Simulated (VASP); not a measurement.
These are LDA (Ceperley-Alder, Perdew-Zunger), VASP's LDA PAW potentials (set 64) (plane waves; VASP) values and carry that method's errors.

The input files of a VASP run:

**KPOINTS**
```
Automatic mesh
0
Gamma
12 12 12
0 0 0
```

**INCAR**
```
! general
SYSTEM    =  SnTe
PREC      =  Accurate
ENCUT     =  400
LREAL     =  F
LASPH     =  T

! electronic loop
EDIFF     =  1E-8
NELM      =  100
ALGO      =  Normal
LMAXMIX   =  4

! smearing
ISMEAR    =  0
SIGMA     =  0.01

! ions
IBRION    =  8
NSW       =  1

! output
LWAVE     =  F
LCHARG    =  F

! other
LEPSILON  =  T
```

**POSCAR**
```
SnTe
1
    0.0000000000     3.1173157275     3.1173157275
    3.1173157275     0.0000000000     3.1173157275
    3.1173157275     3.1173157275     0.0000000000
Sn Te
1 1
Direct
  0.0000000000   0.0000000000   0.0000000000
  0.5000000000   0.5000000000   0.5000000000
```

POTCAR, in this order: Sn_d Te (LDA.64 set). Program: vasp_std.

Output of the run:

File OSZICAR:
```
...
RMM:   8    -0.693643985130E+01   -0.49534E-08    0.82281E-06  3405   0.931E-04
RMM:   9    -0.693643981857E+01    0.32728E-07    0.10081E-05  2631   0.319E-04
RMM:  10    -0.693643970790E+01    0.11067E-06   -0.21721E-06  1601   0.115E-04
RMM:  11    -0.693643969614E+01    0.11766E-07    0.19046E-07  1341   0.741E-05
RMM:  12    -0.693643968859E+01    0.75466E-08   -0.34130E-08  1164   0.566E-05
 Linear response to external field, progress :
  Direction:   1
       N       E                     dE             d eps       ncg     rms          rms(c)
RMM:   1    -0.768958789866E+01   -0.76896E+01   -0.53632E+01  5933   0.957E+00
RMM:   2    -0.133538438645E+02   -0.56643E+01   -0.18880E-01  8305   0.233E+00    0.420E+00
RMM:   3    -0.131833239545E+02    0.17052E+00   -0.16647E-01  7103   0.293E+00    0.229E+00
RMM:   4    -0.133495998301E+02   -0.16628E+00   -0.21149E-01  7981   0.318E+00    0.542E-01
RMM:   5    -0.134037225227E+02   -0.54123E-01   -0.17353E-02  8574   0.961E-01    0.121E-01
RMM:   6    -0.134042048900E+02   -0.48237E-03   -0.13770E-03  8770   0.234E-01    0.777E-02
RMM:   7    -0.134082140796E+02   -0.40092E-02   -0.11938E-04  8130   0.843E-02    0.166E-02
RMM:   8    -0.134088830684E+02   -0.66899E-03    0.53006E-04  7943   0.422E-02    0.688E-03
RMM:   9    -0.134087738035E+02    0.10926E-03    0.10116E-04  8955   0.138E-02    0.225E-03
RMM:  10    -0.134087839474E+02   -0.10144E-04    0.78840E-05  8770   0.397E-03    0.466E-04
RMM:  11    -0.134087789289E+02    0.50186E-05    0.21992E-05  9414   0.106E-03    0.124E-04
RMM:  12    -0.134087800693E+02   -0.11405E-05   -0.32657E-06  8748   0.327E-04    0.683E-05
RMM:  13    -0.134087799066E+02    0.16272E-06    0.79290E-09  6067   0.110E-04    0.273E-05
RMM:  14    -0.134087797420E+02    0.16461E-06   -0.10542E-07  2699   0.553E-05    0.284E-06
 Linear response to external field, progress :
  Direction:   2
       N       E                     dE             d eps       ncg     rms          rms(c)
RMM:   1    -0.768517471712E+01   -0.76852E+01   -0.53588E+01  5949   0.957E+00
RMM:   2    -0.133537700578E+02   -0.56686E+01   -0.18917E-01  8305   0.233E+00    0.420E+00
RMM:   3    -0.131833122853E+02    0.17046E+00   -0.16655E-01  7105   0.293E+00    0.229E+00
RMM:   4    -0.133495822258E+02   -0.16627E+00   -0.21159E-01  7983   0.318E+00    0.542E-01
RMM:   5    -0.134037734381E+02   -0.54191E-01   -0.17365E-02  8575   0.961E-01    0.120E-01
RMM:   6    -0.134042123775E+02   -0.43894E-03   -0.13791E-03  8773   0.234E-01    0.775E-02
RMM:   7    -0.134082353920E+02   -0.40230E-02   -0.17165E-04  8163   0.840E-02    0.164E-02
RMM:   8    -0.134088916957E+02   -0.65630E-03   -0.14836E-04  7927   0.418E-02    0.686E-03
RMM:   9    -0.134087825151E+02    0.10918E-03   -0.15719E-04  8959   0.137E-02    0.221E-03
RMM:  10    -0.134087947918E+02   -0.12277E-04    0.19860E-05  8794   0.395E-03    0.469E-04
RMM:  11    -0.134087898788E+02    0.49130E-05    0.64346E-06  9406   0.106E-03    0.121E-04
RMM:  12    -0.134087909669E+02   -0.10882E-05   -0.25968E-06  8785   0.329E-04    0.685E-05
RMM:  13    -0.134087907592E+02    0.20773E-06    0.82985E-07  6159   0.113E-04    0.254E-05
RMM:  14    -0.134087905964E+02    0.16283E-06   -0.46859E-07  2687   0.551E-05    0.255E-06
 Linear response to external field, progress :
  Direction:   3
       N       E                     dE             d eps       ncg     rms          rms(c)
RMM:   1    -0.768517726121E+01   -0.76852E+01   -0.53588E+01  5949   0.957E+00
RMM:   2    -0.133537688303E+02   -0.56686E+01   -0.18921E-01  8304   0.233E+00    0.420E+00
RMM:   3    -0.131833109873E+02    0.17046E+00   -0.16662E-01  7109   0.293E+00    0.229E+00
RMM:   4    -0.133495935773E+02   -0.16628E+00   -0.21171E-01  7983   0.318E+00    0.542E-01
RMM:   5    -0.134037745826E+02   -0.54181E-01   -0.17363E-02  8574   0.961E-01    0.120E-01
RMM:   6    -0.134042155041E+02   -0.44092E-03   -0.13829E-03  8776   0.234E-01    0.775E-02
RMM:   7    -0.134082324403E+02   -0.40169E-02   -0.21112E-04  8159   0.840E-02    0.164E-02
RMM:   8    -0.134088924754E+02   -0.66004E-03   -0.41150E-04  7929   0.419E-02    0.686E-03
RMM:   9    -0.134087831650E+02    0.10931E-03   -0.11418E-05  8962   0.138E-02    0.220E-03
RMM:  10    -0.134087949621E+02   -0.11797E-04   -0.31046E-05  8789   0.396E-03    0.464E-04
RMM:  11    -0.134087899695E+02    0.49927E-05    0.20537E-05  9418   0.106E-03    0.120E-04
RMM:  12    -0.134087910280E+02   -0.10585E-05   -0.27824E-06  8776   0.326E-04    0.685E-05
RMM:  13    -0.134087907962E+02    0.23184E-06    0.12335E-06  6131   0.111E-04    0.249E-05
RMM:  14    -0.134087906738E+02    0.12239E-06    0.13152E-07  2664   0.544E-05    0.247E-06
 Linear response DOF=           2
 Linear response progress:
  Degree of freedom:   1/  2
       N       E                     dE             d eps       ncg     rms          rms(c)
RMM:   1    -0.217455982598E+00   -0.21746E+00    0.33722E-01  5650   0.122E+01
RMM:   2    -0.222915931476E+00   -0.54599E-02   -0.12903E-02  7917   0.101E+00    0.852E-02
RMM:   3    -0.222774677058E+00    0.14125E-03   -0.93017E-04  8609   0.281E-01    0.440E-02
RMM:   4    -0.222527795007E+00    0.24688E-03   -0.84170E-05  8452   0.828E-02    0.890E-03
RMM:   5    -0.222521537037E+00    0.62580E-05   -0.76259E-06  8680   0.262E-02    0.380E-03
RMM:   6    -0.222529638678E+00   -0.81016E-05   -0.12747E-06  8659   0.902E-03    0.128E-03
RMM:   7    -0.222529869294E+00   -0.23062E-06   -0.41544E-07  8887   0.364E-03    0.780E-04
RMM:   8    -0.222528455411E+00    0.14139E-05    0.17302E-07  8658   0.158E-03    0.335E-04
RMM:   9    -0.222528136689E+00    0.31872E-06    0.30493E-07  9272   0.754E-04    0.106E-04
RMM:  10    -0.222527709579E+00    0.42711E-06    0.44039E-07  8887   0.394E-04    0.560E-05
RMM:  11    -0.222527580595E+00    0.12898E-06    0.36627E-07  9109   0.191E-04    0.656E-05
RMM:  12    -0.222527619701E+00   -0.39107E-07    0.21213E-07  9259   0.101E-04    0.599E-05
RMM:  13    -0.222527599490E+00    0.20211E-07    0.93447E-08  8673   0.512E-05    0.499E-05
RMM:  14    -0.222527599879E+00   -0.38890E-09    0.63021E-08  6561   0.266E-05    0.555E-05
 Linear response progress:
  Degree of freedom:   2/  2
       N       E                     dE             d eps       ncg     rms          rms(c)
RMM:   1    -0.479430407042E-01   -0.47943E-01    0.63280E-02  9375   0.101E+00
RMM:   2    -0.483282584730E-01   -0.38522E-03   -0.20764E-03  8445   0.254E-01    0.674E-02
RMM:   3    -0.484778897111E-01   -0.14963E-03   -0.17284E-04  8400   0.732E-02    0.495E-02
RMM:   4    -0.487002737755E-01   -0.22238E-03   -0.27926E-05  8288   0.369E-02    0.591E-03
RMM:   5    -0.487083256827E-01   -0.80519E-05   -0.11499E-06  8491   0.886E-03    0.304E-03
RMM:   6    -0.487086016100E-01   -0.27593E-06   -0.10258E-07  8292   0.257E-03    0.766E-04
RMM:   7    -0.487070913732E-01    0.15102E-05    0.33107E-08  8581   0.533E-04    0.124E-04
RMM:   8    -0.487072455784E-01   -0.15421E-06   -0.24443E-07  8186   0.188E-04    0.384E-05
RMM:   9    -0.487072156597E-01    0.29919E-07    0.19092E-07  8974   0.628E-05    0.229E-05
RMM:  10    -0.487072516254E-01   -0.35966E-07    0.45824E-07  9220   0.169E-05    0.516E-06
RMM:  11    -0.487072310049E-01    0.20620E-07    0.30503E-08  8100   0.527E-06    0.915E-07
RMM:  12    -0.487072337854E-01   -0.27804E-08   -0.15084E-08  5675   0.188E-06    0.256E-07
 Linear response finished
```

File OUTCAR:
```
------------------------ aborting loop because EDIFF is reached ----------------------------------------

 HEAD OF MICROSCOPIC STATIC DIELECTRIC TENSOR (INDEPENDENT PARTICLE, excluding Hartree and local field effects)
 ------------------------------------------------------
          80.952707    -0.000000    -0.000000
          -0.000000    80.952707    -0.000000
           0.000000    -0.000000    80.952707
 ------------------------------------------------------

 MACROSCOPIC STATIC DIELECTRIC TENSOR (including local field effects in DFT)
 ------------------------------------------------------
          78.859304     0.000000     0.000000
          -0.000000    78.859304     0.000000
           0.000000     0.000000    78.859304
 ------------------------------------------------------

 PIEZOELECTRIC TENSOR (including local field effects)  for field in x, y, z        (e  Angst)
          XX          YY          ZZ          XY          YZ          ZX
  --------------------------------------------------------------------------------
  x     0.00000     0.00000     0.00000     0.00000     0.00000     0.00000
  y     0.00000     0.00000     0.00000     0.00000     0.00000     0.00000
  z     0.00000     0.00000     0.00000     0.00000     0.00000     0.00000

 PIEZOELECTRIC TENSOR (including local field effects)  for field in x, y, z        (C/m^2)
          XX          YY          ZZ          XY          YZ          ZX
  --------------------------------------------------------------------------------
  x     0.00000     0.00000     0.00000     0.00000     0.00000     0.00000
  y     0.00000     0.00000     0.00000     0.00000     0.00000     0.00000
  z     0.00000     0.00000     0.00000     0.00000     0.00000     0.00000

 BORN EFFECTIVE CHARGES (including local field effects) (in |e|, cummulative output)
 ---------------------------------------------------------------------------------
 ion    1
    1     8.26895     0.00000     0.00000
    2     0.00000     8.26895     0.00000
    3     0.00000     0.00000     8.26895
 ion    2
    1    -8.26895     0.00000     0.00000
    2     0.00000    -8.26895     0.00000
    3     0.00000     0.00000    -8.26895

   1 f  =    1.032427 THz     6.486928 2PiTHz   34.438047 cm-1     4.269772 meV
             X         Y         Z           dx          dy          dz
      0.000000  0.000000  0.000000    -0.658131    0.295251    0.000000
      3.117316  3.117316  3.117316     0.631920   -0.283492    0.000000

   2 f  =    1.032427 THz     6.486928 2PiTHz   34.438047 cm-1     4.269772 meV
             X         Y         Z           dx          dy          dz
      0.000000  0.000000  0.000000     0.000000   -0.000000   -0.721325
      3.117316  3.117316  3.117316     0.000000   -0.000000    0.692597

   3 f  =    1.032427 THz     6.486928 2PiTHz   34.438047 cm-1     4.269772 meV
             X         Y         Z           dx          dy          dz
      0.000000  0.000000  0.000000    -0.295251   -0.658131    0.000000
      3.117316  3.117316  3.117316     0.283492    0.631920    0.000000

   4 f/i=    0.002338 THz     0.014693 2PiTHz    0.078001 cm-1     0.009671 meV
             X         Y         Z           dx          dy          dz
      0.000000  0.000000  0.000000    -0.061307    0.253023    0.641803
      3.117316  3.117316  3.117316    -0.063850    0.263518    0.668424

   5 f/i=    0.002338 THz     0.014693 2PiTHz    0.078001 cm-1     0.009671 meV
             X         Y         Z           dx          dy          dz
      0.000000  0.000000  0.000000    -0.673120   -0.163096    0.000000
      3.117316  3.117316  3.117316    -0.701040   -0.169861    0.000000

   6 f/i=    0.002338 THz     0.014693 2PiTHz    0.078001 cm-1     0.009671 meV
             X         Y         Z           dx          dy          dz
      0.000000  0.000000  0.000000    -0.151135    0.623754   -0.260344
      3.117316  3.117316  3.117316    -0.157404    0.649627   -0.271143

 MACROSCOPIC STATIC DIELECTRIC TENSOR IONIC CONTRIBUTION
 ------------------------------------------------------
         761.535725     0.000000     0.000000
           0.000000   761.535725     0.000000
           0.000000     0.000000   761.535725
 ------------------------------------------------------

 ELASTIC MODULI CONTR FROM IONIC RELAXATION (kBar)
 Direction    XX          YY          ZZ          XY          YZ          ZX
 --------------------------------------------------------------------------------
 XX           0.0000      0.0000      0.0000      0.0000      0.0000      0.0000
 YY           0.0000      0.0000      0.0000      0.0000      0.0000      0.0000
 ZZ           0.0000      0.0000      0.0000      0.0000      0.0000      0.0000
 XY           0.0000      0.0000      0.0000      0.0000      0.0000      0.0000
 YZ           0.0000      0.0000      0.0000      0.0000      0.0000      0.0000
 ZX           0.0000      0.0000      0.0000      0.0000      0.0000      0.0000
 --------------------------------------------------------------------------------

 PIEZOELECTRIC TENSOR IONIC CONTR  for field in x, y, z        (C/m^2)
          XX          YY          ZZ          XY          YZ          ZX
  --------------------------------------------------------------------------------
  x     0.00000     0.00000     0.00000     0.00000     0.00000     0.00000
  y     0.00000     0.00000     0.00000     0.00000     0.00000     0.00000
  z     0.00000     0.00000     0.00000     0.00000     0.00000     0.00000
```
(Selected blocks of OUTCAR.)

The dielectric response may not be converged in the k-mesh; for small gaps it tends to come out too large.

The compound is SnTe in the rock salt structure, which distorts at low temperature. It was relaxed first.
